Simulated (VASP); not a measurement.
The input files of a VASP run:

### KPOINTS
```
Automatic mesh
0
Gamma
7 7 7
0 0 0
```

### INCAR
```
SYSTEM = YN
PREC = Accurate
ENCUT = 520
EDIFF = 1E-6
NELM = 40
ALGO = Normal
LREAL = .FALSE.
LASPH = .TRUE.
ISMEAR = 0
SIGMA = 0.05
GGA = PE
LMAXMIX = 4
LWAVE = .FALSE.
LCHARG = .FALSE.
ISIF = 2
```

### POSCAR
```
YN
1
    0.0000000000     2.4400000000     2.4400000000
    2.4400000000     0.0000000000     2.4400000000
    2.4400000000     2.4400000000     0.0000000000
Y N
1 2
Direct
  0.0000000000   0.0000000000   0.0000000000
  0.5000000000   0.5000000000   0.5000000000
  0.5500000000   0.5500000000   0.5500000000
```

POTCAR, in this order: Y_sv N (PBE.64 set). Program: vasp_std.

Output of the run:

standard output:
```
 POSCAR found type information on POSCAR Y N
 POSCAR found :  2 types and       3 ions
 Reading from existing POTCAR
 Reading from existing POTCAR
 LDA part: xc-table for (Slater+PW92), standard interpolation

 -----------------------------------------------------------------------------
|                                                                             |
|           W    W    AA    RRRRR   N    N  II  N    N   GGGG   !!!           |
|           W    W   A  A   R    R  NN   N  II  NN   N  G    G  !!!           |
|           W    W  A    A  R    R  N N  N  II  N N  N  G       !!!           |
|           W WW W  AAAAAA  RRRRR   N  N N  II  N  N N  G  GGG   !            |
|           WW  WW  A    A  R   R   N   NN  II  N   NN  G    G                |
|           W    W  A    A  R    R  N    N  II  N    N   GGGG   !!!           |
|                                                                             |
|     The distance between some ions is very small. Please check the          |
|     nearest-neighbor list in the OUTCAR file.                               |
|     I HOPE YOU KNOW WHAT YOU ARE DOING!                                     |
|                                                                             |
 -----------------------------------------------------------------------------

 POSCAR, INCAR and KPOINTS ok, starting setup
 WAVECAR not read
 entering main loop
       N       E                     dE             d eps       ncg     rms          rms(c)
DAV:   1     0.382083146309E+03    0.38208E+03   -0.13391E+04  1232   0.152E+03
DAV:   2     0.223844498367E+03   -0.15824E+03   -0.15697E+03  1526   0.402E+02
DAV:   3     0.215769661760E+03   -0.80748E+01   -0.79440E+01  1618   0.897E+01
DAV:   4     0.215621092053E+03   -0.14857E+00   -0.14850E+00  1494   0.114E+01
DAV:   5     0.215617486501E+03   -0.36056E-02   -0.36055E-02  1696   0.148E+00    0.475E+02
DAV:   6     0.240476131429E+03    0.24859E+02   -0.53688E+01  1466   0.909E+01    0.134E+02
DAV:   7     0.241888363099E+03    0.14122E+01   -0.20877E+01  1526   0.417E+01    0.578E+01
DAV:   8     0.241885197125E+03   -0.31660E-02   -0.35641E+00  1466   0.211E+01    0.161E+01
DAV:   9     0.242018818986E+03    0.13362E+00   -0.64068E-01  1538   0.913E+00    0.176E+00
DAV:  10     0.242013878877E+03   -0.49401E-02   -0.51825E-02  1400   0.223E+00    0.563E-01
DAV:  11     0.242014133765E+03    0.25489E-03   -0.48701E-03  1550   0.716E-01    0.918E-01
DAV:  12     0.242014218540E+03    0.84774E-04   -0.10909E-03  1532   0.406E-01    0.957E-02
DAV:  13     0.242014218407E+03   -0.13269E-06   -0.85809E-05  1526   0.107E-01    0.104E-01
DAV:  14     0.242014219113E+03    0.70615E-06   -0.87862E-06  1496   0.346E-02
   1 F= 0.24201422E+03 E0= 0.24201479E+03  d E =-.114650E-02
```

### OUTCAR
```
------------------------ aborting loop because EDIFF is reached ----------------------------------------
  FORCE on cell =-STRESS in cart. coord.  units (eV):
  Direction    XX          YY          ZZ          XY          YZ          ZX
  --------------------------------------------------------------------------------------
  Total      243.3824016    243.3824016    243.3824016    229.9506300    229.9506300    229.9506300
  in kB    13421.4760259  13421.4760259  13421.4760259  12680.7725098  12680.7725098  12680.7725098
  external PRESSURE =   13421.4760259 kB  Pullay stress =       0.0000000 kB
  volume of cell :       29.05
      direct lattice vectors                 reciprocal lattice vectors
     0.000000000  2.440000000  2.440000000    -0.204918033  0.204918033  0.204918033
     2.440000000  0.000000000  2.440000000     0.204918033 -0.204918033  0.204918033
     2.440000000  2.440000000  0.000000000     0.204918033  0.204918033 -0.204918033
 POSITION                                       TOTAL-FORCE (eV/Angst)
 -----------------------------------------------------------------------------------
      0.00000      0.00000      0.00000         1.351007      1.351007      1.351007
      2.44000      2.44000      2.44000      -937.096170   -937.096170   -937.096170
      2.68400      2.68400      2.68400       935.745163    935.745163    935.745163
 -----------------------------------------------------------------------------------
    total drift:                                0.000507      0.000507      0.000507
  FREE ENERGIE OF THE ION-ELECTRON SYSTEM (eV)
  ---------------------------------------------------
  free  energy   TOTEN  =       242.0142191130 eV

  energy  without entropy=      242.0153656150  energy(sigma->0) =      242.01479236
```
(Selected blocks of OUTCAR.)

### Question
Read input and log: which fault does this run have?
(A) one atom is typed twice, on or next to the same site
(B) the mesh has unequal divisions along equivalent axes and breaks the lattice's symmetry
(C) the lattice vectors carry noise near SYMPREC
(D) the Γ-only program was given a k-mesh

### Answer
A, one atom is typed twice, on or next to the same site. The run ends without an error.

To mend it, correct POSCAR.
File POSCAR:
```
YN
1
    0.0000000000     2.4400000000     2.4400000000
    2.4400000000     0.0000000000     2.4400000000
    2.4400000000     2.4400000000     0.0000000000
Y N
1 1
Direct
  0.0000000000   0.0000000000   0.0000000000
  0.5000000000   0.5000000000   0.5000000000
```
The mended run (PBE GGA, plane waves, VASP's PBE PAW potentials (set 64)) converges, and its OSZICAR ends with
```
   1 F= -.18221334E+02 E0= -.18221334E+02  d E =-.441813E-06
```

The electron count is odd and the run is not spin-polarised, which forces a metal.
